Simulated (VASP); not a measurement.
# MgHOF: screened Coulomb integrals of an active space by constrained RPA

MgHOF, molecule in box, 4 atoms in the cell.

| Functional | Screened Coulomb integral, mean over all pairs of target states (eV) | Bare Coulomb integral, mean over all pairs (eV) | Screened exchange between different states, mean (eV) | Bare exchange between different states, mean (eV) | Time (s) |
|---|---|---|---|---|---|
| LDA | 7.16 | 9.86 | 0.12 | 0.14 | 100 |
| PBE | 7.07 | 9.79 | 0.11 | 0.14 | 107 |
| r2SCAN | 7.39 | 9.82 | 0.11 | 0.13 | 147 |
| PBE0 | 7.61 | 9.72 | 0.10 | 0.11 | 126 |
| HSE06 | 7.48 | 9.74 | 0.10 | 0.11 | 148 |

Limits: the cutoff lies under the usual one of these potentials, so the numbers hold a basis-set error; state 2 reaches far out, so the box's size bears on the integrals with it; the molecule sits in a small periodic box, and no larger one was tried.

## Input of the first row

INCAR.step1:
```
SYSTEM = MgHOF
  ALGO = Normal
  EDIFF = 1E-7
  ENCUT = 420
  GGA = CA
  ISMEAR = -1
  LASPH = .TRUE.
  LCHARG = .FALSE.
  LWAVE = .TRUE.
  NELM = 150
  PREC = Accurate
  SIGMA = 0.02
```

INCAR.step2, as INCAR.step1 but for:
```
- ALGO = Normal
- NELM = 150
+ ALGO = Exact
+ LOPTICS = .TRUE.
+ NBANDS = 128
+ NELM = 1
```

INCAR.step3:
```
SYSTEM = MgHOF
  ALGO = CRPA
  ENCUT = 420
  ENCUTGW = 90
  GGA = CA
  ISMEAR = -1
  LASPH = .TRUE.
  LCHARG = .FALSE.
  LOCALIZED_BASIS = BLOCH
  LWAVE = .FALSE.
  NBANDS = 128
  NCRPA_BANDS = 8 9
  NTARGET_STATES = 8 9
  PREC = Accurate
  PRECFOCK = Fast
  SIGMA = 0.02
```

KPOINTS:
```
k-points
0
Gamma
  1 1 1
```

POSCAR:
```
MgHOF
1.0
    5.2700000000      0.0000000000      0.0000000000
    0.0000000000      9.3800000000      0.0000000000
    0.0000000000      0.0000000000      5.6200000000
O Mg F H
1 1 1 1
Direct
    0.4857874800      0.6349626900      0.4514056900
    0.4844402300      0.4508688700      0.5056939500
    0.4746110100      0.2666577800      0.5551067600
    0.5253889900      0.7333422200      0.4448932400
```

Commands (each step's output is kept before the next begins):
```
cat potpaw_LDA.64/O_GW/POTCAR potpaw_LDA.64/Mg_GW/POTCAR potpaw_LDA.64/F_GW/POTCAR potpaw_LDA.64/H_GW/POTCAR > POTCAR
cp INCAR.step1 INCAR
mpirun -np 4 vasp_std > vasp.out
cp INCAR.step2 INCAR
mpirun -np 4 vasp_std > vasp.out
cp INCAR.step3 INCAR
mpirun -np 4 vasp_std > vasp.out
```

Changes of the last row against the first:
```
(all steps)
- GGA = CA
+ GGA = PE
+ LHFCALC = True
+ HFSCREEN = 0.2
- cat potpaw_LDA.64/O_GW/POTCAR potpaw_LDA.64/Mg_GW/POTCAR potpaw_LDA.64/F_GW/POTCAR potpaw_LDA.64/H_GW/POTCAR > POTCAR
+ cat potpaw_PBE.64/O_GW/POTCAR potpaw_PBE.64/Mg_GW/POTCAR potpaw_PBE.64/F_GW/POTCAR potpaw_PBE.64/H_GW/POTCAR > POTCAR
```

VASP 6.6.1 took 100 s on 4 cores (Intel Xeon Platinum 8488C (Sapphire Rapids)), a shared host.
